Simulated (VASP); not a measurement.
Method: r2SCAN meta-GGA, VASP's PBE PAW potentials (set 64) (plane waves; VASP).

Input for VASP

### POSCAR
```
SnTe
1
    0.0000000000     3.1850525850     3.1850525850
    3.1850525850    -0.0000000000     3.1850525850
    3.1850525850     3.1850525850    -0.0000000000
Sn Te
1 1
Direct
  0.0000000000   0.0000000000   0.0000000000
  0.5000000000   0.5000000000   0.5000000000
```

### KPOINTS
```
Automatic mesh
0
Gamma
7 7 7
0 0 0
```

### INCAR
```
SYSTEM  =  SnTe
PREC  =  Accurate; ENCUT  =  480; LREAL  =  .False.
LASPH  =  .True.
EDIFF  =  1E-6; NELM  =  100; ALGO  =  Normal
LMAXMIX  =  4; LMIXTAU  =  .True.
ISMEAR  =  0; SIGMA  =  0.05
METAGGA  =  R2SCAN
IBRION  =  2; NSW  =  60; ISIF  =  3
EDIFFG  =  -0.01
LWAVE  =  .False.; LCHARG  =  .False.
```

POTCAR, in this order: Sn_d Te (PBE.64 set). Program: vasp_std.

What VASP printed:

**OSZICAR**
```
       N       E                     dE             d eps       ncg     rms          rms(c)
DAV:   1     0.763136557859E+02    0.76314E+02   -0.94378E+03   560   0.155E+03
DAV:   2    -0.436031091628E+02   -0.11992E+03   -0.11787E+03   608   0.363E+02
DAV:   3    -0.535279138922E+02   -0.99248E+01   -0.98570E+01   710   0.978E+01
DAV:   4    -0.537870807654E+02   -0.25917E+00   -0.25907E+00   638   0.176E+01
DAV:   5    -0.537984018680E+02   -0.11321E-01   -0.11321E-01   794   0.348E+00    0.437E+00
DAV:   6    -0.506075379635E+02    0.31909E+01   -0.91642E-01   674   0.160E+01    0.337E+00
DAV:   7    -0.505140017193E+02    0.93536E-01   -0.77398E-01   560   0.923E+00    0.995E-01
DAV:   8    -0.506392358344E+02   -0.12523E+00   -0.63243E-01   560   0.618E+00    0.522E-01
DAV:   9    -0.506694997850E+02   -0.30264E-01   -0.21858E-02   626   0.113E+00    0.502E-01
DAV:  10    -0.506580652507E+02    0.11435E-01   -0.59057E-03   632   0.536E-01    0.671E-01
DAV:  11    -0.506868769100E+02   -0.28812E-01   -0.99414E-02   560   0.219E+00    0.160E-01
DAV:  12    -0.506886922958E+02   -0.18154E-02   -0.51973E-03   584   0.554E-01    0.117E-01
DAV:  13    -0.506873182479E+02    0.13740E-02   -0.10172E-03   614   0.277E-01    0.231E-01
DAV:  14    -0.506890029418E+02   -0.16847E-02   -0.33280E-03   560   0.565E-01    0.405E-02
DAV:  15    -0.506890644733E+02   -0.61532E-04   -0.10481E-04   620   0.865E-02    0.172E-02
DAV:  16    -0.506890700073E+02   -0.55339E-05   -0.48593E-06   650   0.239E-02    0.792E-03
DAV:  17    -0.506890772491E+02   -0.72419E-05   -0.75818E-06   596   0.296E-02    0.505E-03
DAV:  18    -0.506890835919E+02   -0.63428E-05   -0.16981E-05   560   0.435E-02    0.395E-03
DAV:  19    -0.506890832958E+02    0.29617E-06   -0.59089E-07   316   0.859E-03
   1 F= -.50689083E+02 E0= -.50689083E+02  d E =-.506891E+02
```

### OUTCAR
```
------------------------ aborting loop because EDIFF is reached ----------------------------------------
  FORCE on cell =-STRESS in cart. coord.  units (eV):
  Direction    XX          YY          ZZ          XY          YZ          ZX
  --------------------------------------------------------------------------------------
  Total       -0.0022529     -0.0022529     -0.0022529      0.0000000      0.0000000     -0.0000000
  in kB       -0.0558562     -0.0558562     -0.0558562      0.0000000      0.0000000     -0.0000000
  external PRESSURE =      -0.0558562 kB  Pullay stress =       0.0000000 kB
  volume of cell :       64.62
      direct lattice vectors                 reciprocal lattice vectors
     0.000000000  3.185052585  3.185052585    -0.156983279  0.156983279  0.156983279
     3.185052585  0.000000000  3.185052585     0.156983279 -0.156983279  0.156983279
     3.185052585  3.185052585  0.000000000     0.156983279  0.156983279 -0.156983279
 POSITION                                       TOTAL-FORCE (eV/Angst)
 -----------------------------------------------------------------------------------
      0.00000      0.00000      0.00000        -0.000000     -0.000000     -0.000000
      3.18505      3.18505      3.18505         0.000000      0.000000      0.000000
 -----------------------------------------------------------------------------------
    total drift:                                0.000000     -0.000000     -0.000000
  FREE ENERGIE OF THE ION-ELECTRON SYSTEM (eV)
  ---------------------------------------------------
  free  energy   TOTEN  =       -50.6890832958 eV

  energy  without entropy=      -50.6890832958  energy(sigma->0) =      -50.68908330

 reached required accuracy - stopping structural energy minimisation
```
(Selected blocks of OUTCAR.)

OUTCAR:
```
 val. band max:        6.3499173532   @ k =   0.4286   0.0000   0.0000

 cond. band min:       7.0597844951   @ k =   0.4286   0.0000   0.0000


 Fermi energy:         6.6470734969

 k-point     1 :       0.0000    0.0000    0.0000
  band No.  band energies     occupation
      1     -16.1353      2.00000
      2     -16.1353      2.00000
      3     -16.1264      2.00000
      4     -16.1264      2.00000
      5     -16.1264      2.00000
      6      -6.6427      2.00000
      7       1.7387      2.00000
      8       4.2150      2.00000
      9       4.2150      2.00000
     10       4.2150      2.00000
     11       9.9781      0.00000
     12       9.9781      0.00000
     13       9.9781      0.00000
     14      11.6395      0.00000

 k-point     2 :       0.1429    0.0000    0.0000
  band No.  band energies     occupation
      1     -16.1362      2.00000
      2     -16.1361      2.00000
      3     -16.1261      2.00000
      4     -16.1254      2.00000
      5     -16.1254      2.00000
      6      -6.4705      2.00000
      7       0.8095      2.00000
      8       4.2516      2.00000
      9       4.2516      2.00000
     10       4.8881      2.00000
     11       9.1292      0.00000
     12       9.1293      0.00000
     13       9.2188      0.00000
     14      11.6069      0.00000

 k-point     3 :       0.2857    0.0000    0.0000
  band No.  band energies     occupation
      1     -16.1382      2.00000
      2     -16.1382      2.00000
      3     -16.1255      2.00000
      4     -16.1229      2.00000
      5     -16.1229      2.00000
      6      -6.0006      2.00000
      7      -0.6996      2.00000
      8       4.3753      2.00000
      9       4.3753      2.00000
     10       5.7280      2.00000
     11       7.8772      0.00000
     12       7.8773      0.00000
     13       8.0268      0.00000
     14      12.2992      0.00000

 k-point     4 :       0.4286    0.0000    0.0000
  band No.  band energies     occupation
...
```

Spin-orbit coupling is left out, though it shifts the bands of the heavy elements here. The 7×7×7 mesh also misses the L point, at or near which SnTe has its narrow gap, so the band edges printed above are only those of the mesh and their distance isn't the converged gap.

The compound is SnTe in the rock salt structure, which distorts at low temperature. It was relaxed first. The start is the result of an earlier pass.
